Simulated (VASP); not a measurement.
Wanted: the native input for a VASP 6.6.1 run.

- Task: single point
- Functional: r2SCAN
- Potentials or basis: VASP PAW PBE potentials, release 64 (W_sv, Hf_pv)
- Cutoff: 520 eV
- k mesh: 11 × 11 × 10
- Occupations: fermi-dirac, width 0.0118 eV
- Spin: no spin polarisation
- Dipole correction: no
- Further INCAR settings: ALGO = Normal; EDIFF = 1e-06

The system is HfW.

```
CELL_PARAMETERS angstrom
1.70604 2.95494 0.00000
-1.70604 2.95494 0.00000
0.00000 0.00000 3.32323
ATOMIC_POSITIONS crystal
W 0.00000 0.00000 0.00000
Hf 0.66670 0.66660 0.50000
```

The cell was built by a generator and needn't be a form met in nature.

One way to write it, as run:

POSCAR

```
HfW
1.0
    1.7060366600      2.9549402300      0.0000000000
   -1.7060366600      2.9549402300      0.0000000000
    0.0000000000      0.0000000000      3.3232341100
W Hf
1 1
Direct
    0.0000000000      0.0000000000      0.0000000000
    0.6667000000      0.6666000000      0.5000000000
```

INCAR.step1

```
SYSTEM = HfW
PREC     = Accurate       ! precision mode
ENCUT    = 520            ! plane-wave cutoff, eV
ISMEAR   = -5             ! smearing method
SIGMA    = 0.0118         ! smearing width, eV
LREAL    = .False.        ! projectors in reciprocal space
LASPH    = .True.         ! aspherical terms in the spheres
NELM     = 100            ! most SCF steps
LMAXMIX  = 4              ! l up to which the mixer works
GGA      = PE             ! functional
ALGO     = Normal         ! electronic algorithm
EDIFF    = 1E-4           ! SCF threshold, eV
LWAVE    = .True.         ! write WAVECAR
LCHARG   = .False.        ! write CHGCAR
```

INCAR.step2

```
SYSTEM = HfW
PREC     = Accurate       ! precision mode
ENCUT    = 520            ! plane-wave cutoff, eV
EDIFF    = 1E-6           ! SCF threshold, eV
ISMEAR   = -1             ! smearing method
SIGMA    = 0.0118         ! smearing width, eV
LREAL    = .False.        ! projectors in reciprocal space
LASPH    = .True.         ! aspherical terms in the spheres
NELM     = 100            ! most SCF steps
ALGO     = Normal         ! electronic algorithm
ISIF     = 2              ! what is computed and relaxed
LWAVE    = .False.        ! write WAVECAR
LCHARG   = .False.        ! write CHGCAR
LMAXMIX  = 4              ! l up to which the mixer works
METAGGA  = R2SCAN         ! meta-GGA
LMIXTAU  = .True.       
LORBIT   = 11             ! projections on sites
ISTART   = 1
```

KPOINTS

```
regular mesh
0
Gamma
  11 11 10
  0 0 0
```

Potentials or basis: VASP PAW PBE potentials, release 64 (W_sv, Hf_pv).

Launch:

```console
$ cat potpaw_PBE.64/W_sv/POTCAR potpaw_PBE.64/Hf_pv/POTCAR > POTCAR
$ cp INCAR.step1 INCAR
$ mpirun -np 1 vasp_std > vasp.out
$ cp INCAR.step2 INCAR
$ mpirun -np 1 vasp_std > vasp.out
```

Results of the run:

```json
{
  "Pressure": "39.6 GPa",
  "Band gap on the k mesh": "none (metal or under the smearing width)",
  "Valence electrons inside the program's atomic spheres": "W 12.43; Hf 9.19"
}
```

Caveat: the pressure on the cell as given is tens of GPa; the PAW data sets were made with another functional, which shifts forces and pressure a little.

Run time: 4.5 min on 1 thread of Intel(R) Xeon(R) Platinum 8488C (Sapphire Rapids), with other jobs on the host, peak memory 0.26 GiB.
